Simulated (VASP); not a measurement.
Set up this calculation in VASP 6.6.1, as the native input.

```
Task                   : single point
Functional             : PBE
Dispersion             : D3(BJ)
Potentials or basis    : VASP PAW PBE potentials, release 64 (Sn_d, Cl)
Cutoff                 : 520 eV
k mesh                 : 9 × 9 × 1
Occupations            : gaussian, width 0.02 eV
Spin                   : no spin polarisation
Dipole correction      : yes
Further INCAR settings : ALGO = Fast; EDIFF = 1e-06; NBANDS = 21
```

The structure of SnCl2 lies in POSCAR:

```
SnCl2
1.0
    4.2293669363      0.0000000000      0.0000000000
   -2.1146834681      3.6627392087      0.0000000000
    0.0000000000      0.0000000000     32.0000000000
Sn Cl
1 2
Direct
    0.0000000000      0.0000000000      0.5000000000
    0.3333333333      0.6666666667      0.5474530904
    0.6666666667      0.3333333333      0.4525469096
```

The cell was built by a generator and needn't be a form met in nature.

These files were run (other wordings do the same):

INCAR

```
PREC = Accurate
ENCUT = 520
EDIFF = 1E-6
ISMEAR = 0
SIGMA = 0.02
LREAL = False
LASPH = True
NELM = 100
ALGO = Fast
ISIF = 2
LWAVE = False
LCHARG = True
LDIPOL = True
IDIPOL = 3
DIPOL = 0.5 0.5 0.500
GGA = PE
IVDW = 12
LELF = True
LVHAR = True
LVACPOTAV = True
NBANDS = 21
```

KPOINTS

```
regular mesh
0
Gamma
  9 9 1
```

Potentials or basis: VASP PAW PBE potentials, release 64 (Sn_d, Cl).

The run is started by

```bash
$ cat potpaw_PBE.64/Sn_d/POTCAR potpaw_PBE.64/Cl/POTCAR > POTCAR
$ mpirun -np 1 vasp_std > vasp.out
```

Results of the run:

```json
{
  "Band gap on the k mesh": "2.42 eV, indirect (least direct gap 3.14 eV)",
  "Dispersion energy per atom": "-0.144 eV",
  "Ionisation potential of the upper face": "6.75 eV"
}
```

Caveat: spin-orbit coupling is left out, which moves the levels of the heavy elements.

It took 2 min on 1 thread of Intel(R) Xeon(R) 6975P-C (Granite Rapids), on a shared host, peak memory 0.59 GiB.
